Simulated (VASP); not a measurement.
The input files of a VASP run:

KPOINTS:
```
Automatic mesh
0
Gamma
5 5 3
0 0 0
```

File POSCAR:
```
ZrS2
1
    1.8666000000    -3.2330460000     0.0000000000
    1.8666000000     3.2330460000     0.0000000000
    0.0000000000     0.0000000000     5.9364000000
Zr S
1 3
Direct
  0.0000000000   0.0000000000   0.0000000000
  0.3333330000   0.6666670000   0.2500000000
  0.6666670000   0.3333330000   0.7500000000
  0.7166670000   0.3833330000   0.8000000000
```

### INCAR
```
SYSTEM = ZrS2
PREC = Accurate
ENCUT = 400
EDIFF = 1E-6
NELM = 40
ALGO = Normal
LREAL = .FALSE.
LASPH = .TRUE.
ISMEAR = 0
SIGMA = 0.05
GGA = PE
LMAXMIX = 4
LWAVE = .FALSE.
LCHARG = .FALSE.
ISIF = 2
```

POTCAR, in this order: Zr_sv S (PBE.64 set). Program: vasp_std.

The run wrote:

standard output:
```
 POSCAR found type information on POSCAR ZrS
 POSCAR found :  2 types and       4 ions
 Reading from existing POTCAR
 Reading from existing POTCAR
 LDA part: xc-table for (Slater+PW92), standard interpolation

 -----------------------------------------------------------------------------
|                                                                             |
|           W    W    AA    RRRRR   N    N  II  N    N   GGGG   !!!           |
|           W    W   A  A   R    R  NN   N  II  NN   N  G    G  !!!           |
|           W    W  A    A  R    R  N N  N  II  N N  N  G       !!!           |
|           W WW W  AAAAAA  RRRRR   N  N N  II  N  N N  G  GGG   !            |
|           WW  WW  A    A  R   R   N   NN  II  N   NN  G    G                |
|           W    W  A    A  R    R  N    N  II  N    N   GGGG   !!!           |
|                                                                             |
|     The distance between some ions is very small. Please check the          |
|     nearest-neighbor list in the OUTCAR file.                               |
|     I HOPE YOU KNOW WHAT YOU ARE DOING!                                     |
|                                                                             |
 -----------------------------------------------------------------------------

 POSCAR, INCAR and KPOINTS ok, starting setup
 WAVECAR not read
 entering main loop
       N       E                     dE             d eps       ncg     rms          rms(c)
DAV:   1     0.120244671920E+04    0.12024E+04   -0.13721E+04  1452   0.122E+03
DAV:   2     0.913779042697E+03   -0.28867E+03   -0.28002E+03  2106   0.333E+02
DAV:   3     0.874646514994E+03   -0.39133E+02   -0.38077E+02  1759   0.122E+02
DAV:   4     0.872828796883E+03   -0.18177E+01   -0.18139E+01  2412   0.271E+01
DAV:   5     0.872784357587E+03   -0.44439E-01   -0.44414E-01  1859   0.387E+00    0.269E+03
DAV:   6     0.888613574853E+03    0.15829E+02   -0.71656E+02  2315   0.104E+02    0.292E+02
DAV:   7     0.897697951067E+03    0.90844E+01   -0.54326E+02  2317   0.931E+01    0.964E+02
DAV:   8     0.913807542636E+03    0.16110E+02   -0.12201E+02  1984   0.457E+01    0.276E+02
DAV:   9     0.912363609676E+03   -0.14439E+01   -0.41444E+00  1818   0.128E+01    0.267E+02
DAV:  10     0.908023621087E+03   -0.43400E+01   -0.35268E+01  2088   0.352E+01    0.481E+02
DAV:  11     0.914157995054E+03    0.61344E+01   -0.86461E+00  2203   0.191E+01    0.437E+02
DAV:  12     0.915287123476E+03    0.11291E+01   -0.23872E+00  2096   0.781E+00    0.334E+02
DAV:  13     0.915945266230E+03    0.65814E+00   -0.39175E-01  2328   0.315E+00    0.279E+02
DAV:  14     0.916766734812E+03    0.82147E+00   -0.73405E-01  1925   0.457E+00    0.242E+02
DAV:  15     0.917105115436E+03    0.33838E+00   -0.36075E-01  1989   0.289E+00    0.224E+02
DAV:  16     0.917143041346E+03    0.37926E-01   -0.40153E-02  1743   0.118E+00    0.225E+02
DAV:  17     0.917587623843E+03    0.44458E+00   -0.11303E+00  1916   0.503E+00    0.145E+02
DAV:  18     0.917612065394E+03    0.24442E-01   -0.16851E-01  2064   0.206E+00    0.105E+02
DAV:  19     0.917618379746E+03    0.63144E-02   -0.57117E-02  2284   0.997E-01    0.853E+01
DAV:  20     0.917624056837E+03    0.56771E-02   -0.16250E-02  1964   0.578E-01    0.822E+01
DAV:  21     0.917649406248E+03    0.25349E-01   -0.59782E-02  1931   0.132E+00    0.407E+01
DAV:  22     0.917655060196E+03    0.56539E-02   -0.15090E-02  2136   0.711E-01    0.236E+01
DAV:  23     0.917659809590E+03    0.47494E-02   -0.21791E-02  1886   0.726E-01    0.110E+01
DAV:  24     0.917659417803E+03   -0.39179E-03   -0.61546E-03  2157   0.384E-01    0.206E+00
DAV:  25     0.917659845425E+03    0.42762E-03   -0.34922E-03  1939   0.258E-01    0.812E-01
DAV:  26     0.917659957478E+03    0.11205E-03   -0.91290E-04  2004   0.175E-01    0.122E+00
DAV:  27     0.917659951436E+03   -0.60424E-05   -0.10713E-04  2575   0.594E-02    0.192E+00
DAV:  28     0.917659965445E+03    0.14009E-04   -0.30602E-05  1965   0.329E-02    0.116E+00
DAV:  29     0.917659969232E+03    0.37877E-05   -0.45090E-05  1994   0.293E-02    0.521E-01
DAV:  30     0.917659971623E+03    0.23912E-05   -0.18273E-05  1973   0.202E-02    0.350E-01
DAV:  31     0.917659971857E+03    0.23376E-06   -0.93761E-07  1055   0.686E-03
   1 F= 0.91765997E+03 E0= 0.91766313E+03  d E =-.632080E-02
```

**OUTCAR**
```
------------------------ aborting loop because EDIFF is reached ----------------------------------------
  FORCE on cell =-STRESS in cart. coord.  units (eV):
  Direction    XX          YY          ZZ          XY          YZ          ZX
  --------------------------------------------------------------------------------------
  Total      399.5565206     -6.1912277   1017.9304672      1.8265903      1.5193974    646.6611415
  in kB     8934.5463782   -138.4430196  22762.1037346     40.8446744     33.9754839  14460.0917816
  external PRESSURE =   10519.4023644 kB  Pullay stress =       0.0000000 kB
  volume of cell :       71.65
      direct lattice vectors                 reciprocal lattice vectors
     1.866600000 -3.233046000  0.000000000     0.267866710 -0.154652919  0.000000000
     1.866600000  3.233046000  0.000000000     0.267866710  0.154652919  0.000000000
     0.000000000  0.000000000  5.936400000     0.000000000  0.000000000  0.168452261
 POSITION                                       TOTAL-FORCE (eV/Angst)
 -----------------------------------------------------------------------------------
      0.00000      0.00000      0.00000         1.347175      0.323447     -0.554919
      1.86660      1.07768      1.48410         0.270203      0.098830      0.237383
      1.86660     -1.07768      4.45230     -2166.523467     -2.233714  -3441.904350
      2.05326     -1.07768      4.74912      2164.906089      1.811437   3442.221886
 -----------------------------------------------------------------------------------
    total drift:                                0.000196     -0.000022      0.002164
  FREE ENERGIE OF THE ION-ELECTRON SYSTEM (eV)
  ---------------------------------------------------
  free  energy   TOTEN  =       917.6599718572 eV

  energy  without entropy=      917.6662926541  energy(sigma->0) =      917.66313226
```
(Selected blocks of OUTCAR.)

From input and log, find the fault in this run and mend it.

The cause: one atom is typed twice, on or next to the same site. The run ends without an error. To mend it, correct POSCAR.
POSCAR:
```
ZrS2
1
    1.8666000000    -3.2330460000     0.0000000000
    1.8666000000     3.2330460000     0.0000000000
    0.0000000000     0.0000000000     5.9364000000
Zr S
1 2
Direct
  0.0000000000   0.0000000000   0.0000000000
  0.3333330000   0.6666670000   0.2500000000
  0.6666670000   0.3333330000   0.7500000000
```
The mended run (PBE GGA, plane waves, VASP's PBE PAW potentials (set 64)) converges, and its OSZICAR ends with
```
   1 F= -.21343262E+02 E0= -.21343262E+02  d E =-.653029E-21
```
